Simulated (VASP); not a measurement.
Input:

```xyz
4
Lattice="3.5051 0.0000 0.0000 0.0000 3.5950 0.0000 0.0000 0.0000 3.6059" Properties=species:S:1:pos:R:3 pbc="T T T"
Si     0.0000     0.0000     0.0000
Ni     0.0000     1.7975     1.8029
Ni     1.7525     0.0000     1.8029
Ni     1.8351     1.7975     0.0000
```

All values below come from PBE GGA, VASP's PBE PAW potentials (set 64) (plane waves; VASP). Settings: 400 eV cut-off, 8×8×8 Γ-centred mesh, first-order Methfessel-Paxton smearing of 0.10 eV, potentials Si Ni.

### Question
Which forces act on the atoms, in eV/Å?

### Answer

```
atom      Fx     Fy     Fz
----  ------  -----  -----
Si1    0.175  0.000  0.000
Ni2    0.441  0.000  0.000
Ni3   -0.035  0.000  0.000
Ni4   -0.581  0.000  0.000
```

### Question
Give the stress tensor in GPa (positive for a compressed cell).

### Answer

```
 -7.62    0.00    0.00
  0.00  -10.80    0.00
  0.00    0.00  -11.01
```
The pressure is its mean diagonal, -9.81 GPa.

The compound is Ni3Si in the L1_2 structure. The cell was not relaxed at this level, atoms are displaced from their ideal sites. The run is not spin-polarised, so no magnetic state was tried.
